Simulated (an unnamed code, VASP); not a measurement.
# PbO2 in two plane-wave programs, part 2 of 2

Aim: how closely do two programs agree when they are given the same cell, functional and k mesh? The structure shown is the start of the unnamed-code relaxation below; VASP solves that cell, so the two are compared at the walk's first step.

VASP 6.6.1 and the unnamed code.

So far. Step 3 (VASP: single point, PBE, start cell, pair 1): The run ends at a pressure of -1.02 GPa, with forces up to 0.60 eV/Å.

### 6. VASP: single point, PBE, start cell, pair 2

Level of this step: PBE; plane waves and PAW (Pb_d, O) (VASP).

The same cell, functional, mesh and smearing now go to VASP, with its own data sets.

Contents of INCAR:

```
SYSTEM = PbO2
PREC = Accurate
ENCUT = 520
EDIFF = 1E-06
NELM = 120
ISMEAR = 0
SIGMA = 0.1
LREAL = .FALSE.
ALGO = Normal
GGA = PE
NBANDS = 19
LORBIT = 11
LWAVE = .FALSE.
LCHARG = .FALSE.
ISIF = 2
LDIPOL = .TRUE.
IDIPOL = 3
DIPOL = 0.5 0.5 0.348
LVHAR = .TRUE.
LASPH = .TRUE.
GGA_COMPAT = .FALSE.
NELMDL = -8
KPAR = 2
```

Contents of POSCAR:

```
PbO2
1.0
    3.2804790000      0.0000000000      0.0000000000
   -1.6402400000      2.8409780000      0.0000000000
    0.0000000000      0.0000000000     28.7000000000
Pb O
1 2
Direct
    0.3333335523      0.6666669013      0.3484320557
    0.6666669286      0.3333334507      0.3931364808
    0.6666669286      0.3333334507      0.3037276307
```

Contents of KPOINTS:

```
Automatic mesh
0
Gamma
15 15 1
0 0 0
```

Potentials, in the order of the species: Pb_d and O (PBE family, release 64).

On the command line:

```sh
$ mpirun -np 2 vasp_std
```

Numbers of over 12 decimals in the logs are rounded to 6 here.

The program printed:

```text
[... set-up lines as in an earlier step ...]
 entering main loop
       N       E                     dE             d eps       ncg     rms          rms(c)
DAV:   1     0.273893355410E+03    0.27389E+03   -0.10661E+04  1130   0.105E+03
DAV:   2     0.221432743246E+02   -0.25175E+03   -0.24392E+03  1409   0.291E+02
DAV:   3    -0.159025531649E+02   -0.38046E+02   -0.37267E+02  1263   0.133E+02
DAV:   4    -0.172246276805E+02   -0.13221E+01   -0.13206E+01  1364   0.352E+01
[...]
DAV:  20    -0.145494390122E+02   -0.39438E-05   -0.25239E-07  1081   0.330E-03    0.447E-04
DAV:  21    -0.145494405838E+02   -0.15716E-05   -0.86347E-08  1083   0.202E-03    0.191E-04
DAV:  22    -0.145494409852E+02   -0.40134E-06   -0.41097E-08  1051   0.129E-03
   1 F= -.14549441E+02 E0= -.14547956E+02  d E =-.297032E-02
```

OUTCAR, selected parts (step 6):

```text
  Total       -0.0481362     -0.0481362      0.2640232      0.0000000      0.0000000      0.0000000
  in kB       -0.2883338     -0.2883337      1.5814873      0.0000001      0.0000000      0.0000000
  external PRESSURE =       0.3349399 kB  Pullay stress =       0.0000000 kB

 POSITION                                       TOTAL-FORCE (eV/Angst)
 -----------------------------------------------------------------------------------
      0.00000      1.89399     10.00000         0.000000      0.000000      0.000000
      1.64024      0.94699     11.28302        -0.000000     -0.000000      0.125992
      1.64024      0.94699      8.71698         0.000000     -0.000000     -0.125992
 -----------------------------------------------------------------------------------
    total drift:                               -0.001752     -0.001043      0.000031

  FREE ENERGIE OF THE ION-ELECTRON SYSTEM (eV)
  ---------------------------------------------------
  free  energy   TOTEN  =       -14.5494409852 eV

  energy  without entropy=      -14.5464706639  energy(sigma->0) =      -14.54795582

[... 3 further parts left out ...]
[key lines of the parts left out:]
E-fermi :  -6.1556
```

The run ends at a pressure of 0.03 GPa, with forces up to 0.13 eV/Å.

### 7. Comparison

What differs besides the data sets and the points named for the pairs above, as far as they apply: the cutoff is 420 eV in the unnamed code and 520 eV in VASP. Total energies have different zeros and are not compared.

Forces (eV/Å; atoms numbered as in POSCAR):

| atom | unnamed code x, y, z | VASP x, y, z |
| --- | --- | --- |
| Pb1 | 0.000, 0.000, 0.000 | 0.000, 0.000, 0.000 |
| O2 | 0.000, 0.000, 0.089 | 0.000, 0.000, 0.126 |
| O3 | 0.000, 0.000, -0.089 | 0.000, 0.000, -0.126 |

The forces differ by 17 meV/Å r.m.s., which is 29.1 % of the r.m.s. force of 0.059 eV/Å (both taken over all components). Where the cell holds vacuum, a pressure given here is an average over it and none of the material.

### 8. The unnamed code: relaxation, PBE

The two programs are compared at the cell with which this relaxation starts, whose forces are those of its first step.

The structure compared here is the start of the unnamed-code relaxation; VASP solves that cell, so the two are compared at the walk's first step.

Contents of input.yaml:

```yaml
crystal:
  lattice:
    - [3.2725003306, 0.0, 0.0]
    - [-1.6362501653, 2.8340684201, 0.0]
    - [0.0, 0.0, 28.7]
  atoms:
    - { symbol: Pb, position: [0.3333333333, 0.6666666667, 0.3484320557] }
    - { symbol: O, position: [0.6419671924, 0.2839343848, 0.3933859536] }
    - { symbol: O, position: [0.6913661409, 0.3827322819, 0.3034781579] }
  periodic: [true, true, false]
kpoints:
  mp_grid: { grid: [18, 18, 1] }
hamiltonian:
  xc: pbe
scf:
  occupations: { method: methfessel_paxton, width: 0.15 }
output:
  forces: true
  stress: true
  eigenvalues: true
  write_density: true
  write_potential: true
  elf: true
  volumetric_format: npy
relax:
  adjacent_minimum: "off"
  f_tol: 0.002
  max_steps: 120
  cell: { stress_2d_tol: 0.005 }
```

On the command line:

```sh
$ dft run input.yaml --threads 8 --pin off --max-ram 14336MiB --backend cpu --events-out ev --progress --plain --runs-dir out
```

The program printed:

```text
[...]
Crystal: 3 atoms, lattice volume = 266.178 Å³
Basis set: ecut = 420 eV, 5303 PW (Γ), exchange–correlation on 48×48×384 points (8 copies of the dense FFT grid, shifted against one another)
Bands: 17, of which v1, the nominal top of the filled ones, is band 13 counted from 1 (12 counted from 0)
Symmetry: 2 space group operations
[...]
k-points: 91 of 324 (time reversal used)
[...]
--- Relaxed structure (18 steps of the walk, 17 accepted, 3 SCFs on fresh bases) ---
[...]
cell:  # Å, volume = 289.6995 Å³
    - [3.414030, 0, 0]
    - [-1.707015, 2.956640, 0]
    - [0, 0, 28.7]
  atoms:
    - { symbol: Pb, position: [0.222222, 0.444444, 0.348432] }
    - { symbol: O, position: [0.555556, 0.111111, 0.385419] }
    - { symbol: O, position: [0.888889, 0.777778, 0.311445] }
[key lines of the parts left out:]
SCF converged after 8 iterations
Free energy (F): -13038.436413 eV
Fermi energy:    -7.407171 eV
P = ½ c Tr σ = 0.0004 N/m
```

The job ended after 2.4 min (8 threads of Arm Neoverse V2, shared host).

### 9. VASP: single point, PBE, start cell, pair 3

The same cell, functional, mesh and smearing now go to VASP, with its own data sets.

INCAR, as its differences from that of step 6:

```diff
@@ -5,4 +5,4 @@
 NELM = 120
-ISMEAR = 0
-SIGMA = 0.1
+ISMEAR = 1
+SIGMA = 0.15
 LREAL = .FALSE.
@@ -21,2 +21,3 @@
 GGA_COMPAT = .FALSE.
+EFERMI = MIDGAP
 NELMDL = -8
```

Contents of POSCAR:

```
PbO2
1.0
    3.2725000000      0.0000000000      0.0000000000
   -1.6362500000      2.8340680000      0.0000000000
    0.0000000000      0.0000000000     28.7000000000
Pb O
1 2
Direct
    0.3333333921      0.6666667843      0.3484320557
    0.6419671299      0.2839342599      0.3933859582
    0.6913660858      0.3827321716      0.3034781533
```

Contents of KPOINTS:

```
Automatic mesh
0
Gamma
18 18 1
0 0 0
```

On the command line:

```sh
$ mpirun -np 2 vasp_std
```

The program printed:

```text
[... set-up lines as in an earlier step ...]
 entering main loop
       N       E                     dE             d eps       ncg     rms          rms(c)
DAV:   1     0.272415883583E+03    0.27242E+03   -0.10634E+04  3690   0.105E+03
DAV:   2     0.211877937096E+02   -0.25123E+03   -0.24282E+03  4790   0.291E+02
DAV:   3    -0.158345779927E+02   -0.37022E+02   -0.36353E+02  4227   0.132E+02
DAV:   4    -0.172319629479E+02   -0.13974E+01   -0.13961E+01  4762   0.361E+01
[...]
DAV:  21    -0.145500179888E+02   -0.44838E-05   -0.28743E-07  3665   0.362E-03    0.787E-04
DAV:  22    -0.145500192793E+02   -0.12906E-05   -0.64959E-08  3608   0.183E-03    0.211E-04
DAV:  23    -0.145500199356E+02   -0.65627E-06   -0.49489E-08  3605   0.108E-03
   1 F= -.14550020E+02 E0= -.14552240E+02  d E =0.665899E-02
```

From OUTCAR (step 9):

```text
  Total        0.1728785      0.6759326     -0.0177933      0.0000000     -0.0080546      0.0000000
  in kB        1.0405904      4.0685737     -0.1071014      0.0000000     -0.0484823      0.0000000
  external PRESSURE =       1.6673542 kB  Pullay stress =       0.0000000 kB

 POSITION                                       TOTAL-FORCE (eV/Angst)
 -----------------------------------------------------------------------------------
     -0.00000      1.88938     10.00000        -0.000000     -0.191825     -0.035024
      1.63625      0.80469     11.29018         0.000000      0.093103      0.033998
      1.63625      1.08469      8.70982         0.000000      0.098722      0.001026
 -----------------------------------------------------------------------------------
    total drift:                                0.000000     -0.000004      0.000307

  FREE ENERGIE OF THE ION-ELECTRON SYSTEM (eV)
  ---------------------------------------------------
  free  energy   TOTEN  =       -14.5500199356 eV

  energy  without entropy=      -14.5566789272  energy(sigma->0) =      -14.55223960

[... 3 further parts left out ...]
[key lines of the parts left out:]
E-fermi :  -6.2594
```

Methfessel-Paxton smearing is not meant for a cell with a gap.

### 10. Comparison

Forces (eV/Å; atoms numbered as in POSCAR):

| atom | unnamed code x, y, z | VASP x, y, z |
| --- | --- | --- |
| Pb1 | 0.000, -0.189, -0.036 | 0.000, -0.192, -0.035 |
| O2 | 0.000, 0.077, -0.006 | 0.000, 0.093, 0.034 |
| O3 | 0.000, 0.112, 0.042 | 0.000, 0.099, 0.001 |

The forces differ by 20 meV/Å r.m.s., which is 25.4 % of the r.m.s. force of 0.080 eV/Å (both taken over all components). Where the cell holds vacuum, a pressure given here is an average over it and none of the material.

### 11. What came out

* r.m.s. force difference (single point, PBE, start cell, pair 1): 0.58 % of the r.m.s. force
* r.m.s. force difference (single point, PBE, start cell, pair 2): 17 meV/Å
* r.m.s. force difference (single point, PBE, start cell, pair 3): 20 meV/Å

In words: The r.m.s. force difference is 20 meV/Å (single point, PBE, start cell, pair 3), beyond the 12 meV/Å picked in this series as the mark of a large difference. What causes the difference of the single point, PBE, start cell, pair 2 pair stays open here. What causes the difference of the single point, PBE, start cell, pair 3 pair stays open here. 8 further pairs of this series are not shown here. How closely two codes agree says nothing of how well the functional describes the real material.

[Lines on the potential files, build, host, timing and source positions are cut from VASP's logs without a mark.]

[Logs are printed without paths, hosts, clocks, repeated set-up lines and the standing remarks that a program may print on its own settings, such as how far it seeks lower states.]

[Hosts, paths, dates, database ids (printed as entryN), source tags and the programs' standing remarks are cut or masked in the printed files.]

[VASP runs that did not converge can be left out without a line of their own.]
